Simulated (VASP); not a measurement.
VASP input:

INCAR:
```
SYSTEM = Tm
PREC = Accurate
ENCUT = 400
EDIFF = 1E-6
NELM = 100
ALGO = Normal
LREAL = .FALSE.
LASPH = .TRUE.
ISMEAR = 1
SIGMA = 0.1
GGA = PE
LMAXMIX = 6
LWAVE = .FALSE.
LCHARG = .FALSE.
ISIF = 2
IBRION = 2
NSW = 2
EDIFFG = -0.01
```

**POSCAR**
```
Tm
1
    1.8054000000    -3.1270450000     0.0000000000
    1.8054000000     3.1270450000     0.0000000000
    0.0000000000     0.0000000000     5.6610000000
Tm
2
Direct
  0.3585718642   0.7078954007   0.2500000000
  0.6666670000   0.3333330000   0.7500000000
```

File KPOINTS:
```
Automatic mesh
0
Gamma
9 9 5
0 0 0
```

POTCAR, in this order: Tm_3 (PBE.64 set). Program: vasp_std.

Task: Does this input run properly? What does VASP do?

Result: There is a fault: NSW is too small for the relaxation to finish. Convergence was not reached. Against the sound run, the energy per atom (σ→0) rises by 0.004 eV/atom; the pressure rises by 0.05 GPa; the largest force rises by 0.143 eV/Å.

standard output:
```
 POSCAR found type information on POSCAR Tm
 POSCAR found :  1 types and       2 ions
 Reading from existing POTCAR
 Reading from existing POTCAR
 LDA part: xc-table for (Slater+PW92), standard interpolation
 POSCAR, INCAR and KPOINTS ok, starting setup
 WAVECAR not read
 entering main loop
       N       E                     dE             d eps       ncg     rms          rms(c)
DAV:   1     0.519077575427E+02    0.51908E+02   -0.75729E+03  3222   0.108E+03
DAV:   2    -0.513102258592E+01   -0.57039E+02   -0.56115E+02  3457   0.344E+02
DAV:   3    -0.881588193993E+01   -0.36849E+01   -0.34016E+01  5252   0.530E+01
DAV:   4    -0.891991264400E+01   -0.10403E+00   -0.99685E-01  5106   0.751E+00
DAV:   5    -0.892113802961E+01   -0.12254E-02   -0.12249E-02  4576   0.729E-01    0.229E+01
DAV:   6    -0.890768646036E+01    0.13452E-01   -0.38368E-02  5059   0.225E+00    0.136E+01
DAV:   7    -0.891628600975E+01   -0.85995E-02   -0.68051E-02  4900   0.293E+00    0.363E-01
DAV:   8    -0.891600323469E+01    0.28278E-03   -0.40227E-03  4168   0.562E-01    0.763E-02
DAV:   9    -0.891602716679E+01   -0.23932E-04   -0.28507E-04  5303   0.176E-01    0.322E-02
DAV:  10    -0.891601911632E+01    0.80505E-05   -0.36560E-05  4686   0.541E-02    0.426E-02
DAV:  11    -0.891601980486E+01   -0.68853E-06   -0.40624E-06  3853   0.192E-02
   1 F= -.89160198E+01 E0= -.89157815E+01  d E =-.891602E+01
 curvature:   0.00 expect dE= 0.000E+00 dE for cont linesearch  0.000E+00
 trial: gam= 0.00000 g(F)=  0.299E-02 g(S)=  0.000E+00 ort = 0.000E+00 (trialstep = 0.100E+01)
 search vector abs. value=  0.299E-02
 bond charge predicted
       N       E                     dE             d eps       ncg     rms          rms(c)
DAV:   1    -0.891661881124E+01   -0.59969E-03   -0.23105E-01  4285   0.631E+00    0.668E-02
DAV:   2    -0.891875047937E+01   -0.21317E-02   -0.21548E-02  3491   0.137E+00    0.427E-02
DAV:   3    -0.891880267321E+01   -0.52194E-04   -0.58836E-04  5150   0.280E-01    0.347E-02
DAV:   4    -0.891879785215E+01    0.48211E-05   -0.27832E-05  4454   0.104E-01    0.153E-02
DAV:   5    -0.891879896112E+01   -0.11090E-05   -0.61213E-06  3910   0.410E-02    0.520E-03
DAV:   6    -0.891879856017E+01    0.40095E-06   -0.12912E-06  1949   0.261E-02
   2 F= -.89187986E+01 E0= -.89184717E+01  d E =-.277876E-02
 ZBRENT: can't locate minimum, use default step
 trial-energy change:   -0.002779  1 .order   -0.002767   -0.002985   -0.002549
 step:   4.0000(harm=  6.8486)  dis= 0.03075  next Energy=    -8.923662 (dE=-0.764E-02)
```

**OUTCAR**
```
------------------------ aborting loop because EDIFF is reached ----------------------------------------
  FORCE on cell =-STRESS in cart. coord.  units (eV):
  Direction    XX          YY          ZZ          XY          YZ          ZX
  --------------------------------------------------------------------------------------
  Total       -0.7363699     -0.8337295     -0.9083402      0.1065164      0.0000000      0.0000000
  in kB      -18.4576283    -20.8980153    -22.7681852      2.6699076      0.0000000      0.0000000
  external PRESSURE =     -20.7079429 kB  Pullay stress =       0.0000000 kB
  volume of cell :       63.92
      direct lattice vectors                 reciprocal lattice vectors
     1.805400000 -3.127045000  0.000000000     0.276946937 -0.159895364  0.000000000
     1.805400000  3.127045000  0.000000000     0.276946937  0.159895364  0.000000000
     0.000000000  0.000000000  5.661000000     0.000000000  0.000000000  0.176647235
 POSITION                                       TOTAL-FORCE (eV/Angst)
 -----------------------------------------------------------------------------------
      1.91771      1.08875      1.41525        -0.136561     -0.062589     -0.000000
      1.81309     -1.03875      4.24575         0.136561      0.062589      0.000000
 -----------------------------------------------------------------------------------
    total drift:                                0.000008     -0.000009      0.000000
  FREE ENERGIE OF THE ION-ELECTRON SYSTEM (eV)
  ---------------------------------------------------
  free  energy   TOTEN  =        -8.9187985602 eV

  energy  without entropy=       -8.9178180695  energy(sigma->0) =       -8.91847173
```
(Selected blocks of OUTCAR.)

To mend it, set NSW = 40.

The mended run (PBE GGA, plane waves, VASP's PBE PAW potentials (set 64)) converges, and its OSZICAR ends with
```
   5 F= -.89272584E+01 E0= -.89268235E+01  d E =-.112386E-01
```

The compound is Tm in the hcp structure. In the starting cell atoms are displaced from their ideal sites. The 4f electrons are frozen in the core of the lanthanide potential, so 4f levels, which can set the real gap, and their magnetism are missing.
